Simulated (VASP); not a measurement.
These are AM05 GGA, VASP's PBE PAW potentials (set 64) (plane waves; VASP) values and carry that method's errors.

VASP input:

**INCAR**
```
ALGO=All
EDIFF=1E-6
ENCUT=520
GGA=AM
ISMEAR=0
ISPIN=2
ISYM=0
LASPH=.True.
LCHARG=.False.
LMAXMIX=4
LORBIT=10
LREAL=.False.
LWAVE=.False.
MAGMOM=0
NELM=200
NUPDOWN=0
PREC=Normal
SIGMA=0.01
SYSTEM=Ba atom
```

### KPOINTS
```
Automatic mesh
0
Gamma
1 1 1
0 0 0
```

### POSCAR
```
Ba atom
1
   12.0000000000     0.0000000000     0.0000000000
    0.0000000000    12.5000000000     0.0000000000
    0.0000000000     0.0000000000    13.0000000000
Ba
1
Direct
  0.0000000000   0.0000000000   0.0000000000
```

POTCAR, in this order: Ba_sv (PBE.64 set). Program: vasp_gam. Read from the step before: WAVECAR.

Output of the run:

**OUTCAR**
```
 ion  position               nearest neighbor table
   1  0.000  0.000  0.000-
 Subroutine IBZKPT returns following result:
 Found      1 irreducible k-points:

 Following reciprocal coordinates:
            Coordinates               Weight
  0.000000  0.000000  0.000000      1.000000
   k-points           NKPTS =      1   k-points in BZ     NKDIM =      1   number of bands    NBANDS=      9
   number of dos      NEDOS =    301   number of ions     NIONS =      1
   total plane-waves  NPLWV = 392000
   dimension x,y,z NGX =    70 NGY =   70 NGZ =   80
   dimension x,y,z NGXF=   140 NGYF=  140 NGZF=  160
   ions per type =               1
   PREC   = normal    normal or accurate (medium, high low for compatibility)
   ISTART =      1    job   : 0-new  1-cont  2-samecut
   ICHARG =      0    charge: 1-file 2-atom 10-const
   ISPIN  =      2    spin polarized calculation?
   LNONCOLLINEAR =      F non collinear calculations
   LSORBIT =      F    spin-orbit coupling
   INIWAV =      1    electr: 0-lowe 1-rand  2-diag
   ENCUT  =  520.0 eV  38.22 Ry    6.18 a.u.  22.31 23.24 24.17*2*pi/ulx,y,z
   NELM   =    200;   NELMIN=  2; NELMDL=  0     # of ELM steps
   EDIFF  = 0.1E-05   stopping-criterion for ELM
   LREAL  =      F    real-space projection
   NLSPLINE    = F    spline interpolate recip. space projectors
   LMAXMIX     =    4 max onsite mixed and CHGCAR
   VOSKOWN=      0    Vosko Wilk Nusair interpolation
   EDIFFG = 0.1E-04   stopping-criterion for IOM
   NSW    =      0    number of steps for IOM
   NBLOCK =      1;   KBLOCK =      1    inner block; outer block
   IBRION =     -1    ionic relax: 0-MD 1-quasi-New 2-CG
   NFREE  =      0    steps in history (QN), initial steepest desc. (CG)
   ISIF   =      2    stress and relaxation
   ISYM   =      0    0-nonsym 1-usesym 2-fastsym
   TEIN   =    0.0    initial temperature
   TEBEG  =    0.0;   TEEND  =   0.0 temperature during run
   SMASS  =  -3.00    Nose mass-parameter (am)
   PSTRESS=    0.0 pullay stress
   NELECT =      10.0000    total number of electrons
   EFERMI =   0.00;   METHOD = LEGACY
   ISMEAR =     0;   SIGMA  =   0.01  broadening in eV -4-tet -1-fermi 0-gaus
   IALGO  =     58    algorithm
   LDIAG  =      T    sub-space diagonalisation (order eigenvalues)
   IMIX   =      4    mixing-type and parameters
     AMIX     =   0.40;   BMIX     =  1.00
     AMIX_MAG =   1.60;   BMIX_MAG =  1.00
     AMIN     =   0.10
   GGA     = AM    functional components
   VOSKOWN =     0    Vosko Wilk Nusair interpolation
   LHFCALC =     F    Hartree Fock is set to
   LHFONE  =     F    Hartree Fock one center treatment
   AEXX    =    0.0000 exact exchange contribution
   IVDW    =     0    specifies the selected vdW correction
   LEPSILON=     F    determine dielectric tensor
   LRPA    =     F    only Hartree local field effects (RPA)
  energy-cutoff  :      520.00
  volume of cell :     1950.00
      direct lattice vectors                 reciprocal lattice vectors
    12.000000000  0.000000000  0.000000000     0.083333333  0.000000000  0.000000000
     0.000000000 12.500000000  0.000000000     0.000000000  0.080000000  0.000000000
     0.000000000  0.000000000 13.000000000     0.000000000  0.000000000  0.076923077
 k-point     1 :   0.0000 0.0000 0.0000  plane waves:   26244
 maximum number of plane-waves:     26244
```

OSZICAR:
```
       N       E                     dE             d eps       ncg     rms           ort
SDA:   1    -0.413667812962E-01   -0.41367E-01    0.00000E+00     9   0.645E-02   0.000E+00
CGA:   2    -0.429745892189E-01   -0.16078E-02   -0.16099E-02     9   0.267E-02  -0.418E-04
CGA:   3    -0.436589260225E-01   -0.68434E-03   -0.68443E-03     9   0.798E-03  -0.125E-05
CGA:   4    -0.437811843231E-01   -0.12226E-03   -0.12232E-03     9   0.150E-03   0.111E-05
CGA:   5    -0.438192742529E-01   -0.38090E-04   -0.38106E-04     9   0.668E-04  -0.334E-06
CGA:   6    -0.438385079120E-01   -0.19234E-04   -0.19391E-04     9   0.404E-04  -0.193E-05
CGA:   7    -0.438510524239E-01   -0.12545E-04   -0.12928E-04     9   0.208E-04  -0.343E-05
CGA:   8    -0.438562365947E-01   -0.51842E-05   -0.52900E-05     9   0.549E-05  -0.219E-05
CGA:   9    -0.438576433264E-01   -0.14067E-05   -0.14444E-05     9   0.175E-05  -0.626E-06
CGA:  10    -0.438581161966E-01   -0.47287E-06   -0.47953E-06     9   0.663E-06  -0.964E-07
   1 F= -.43858116E-01 E0= -.43858116E-01  d E =-.213160E-13  mag=    -0.0000
```

OUTCAR:
```
------------------------ aborting loop because EDIFF is reached ----------------------------------------
  FORCE on cell =-STRESS in cart. coord.  units (eV):
  Direction    XX          YY          ZZ          XY          YZ          ZX
  --------------------------------------------------------------------------------------
  Total       -0.0538061     -0.0350132     -0.0215035     -0.0000034      0.0000009      0.0000028
  in kB       -0.0442087     -0.0287679     -0.0176679     -0.0000028      0.0000008      0.0000023
  external PRESSURE =      -0.0302148 kB  Pullay stress =       0.0000000 kB
  volume of cell :     1950.00
      direct lattice vectors                 reciprocal lattice vectors
    12.000000000  0.000000000  0.000000000     0.083333333  0.000000000  0.000000000
     0.000000000 12.500000000  0.000000000     0.000000000  0.080000000  0.000000000
     0.000000000  0.000000000 13.000000000     0.000000000  0.000000000  0.076923077
 POSITION                                       TOTAL-FORCE (eV/Angst)
 -----------------------------------------------------------------------------------
      0.00000      0.00000      0.00000         0.000000     -0.000000      0.000000
 -----------------------------------------------------------------------------------
    total drift:                                0.000000     -0.000000      0.000000
  FREE ENERGIE OF THE ION-ELECTRON SYSTEM (eV)
  ---------------------------------------------------
  free  energy   TOTEN  =        -0.0438581162 eV

  energy  without entropy=       -0.0438581162  energy(sigma->0) =       -0.04385812

 total charge

# of ion       s       p       d       tot
------------------------------------------
    1        2.169   5.560   0.000   7.729

 magnetization (x)

# of ion       s       p       d       tot
------------------------------------------
    1        0.000   0.000  -0.000   0.000
```
(Selected blocks of OUTCAR.)

The atom is in its closed-shell 6s² singlet, the ground state of barium.

The cell is a free atom in a box.
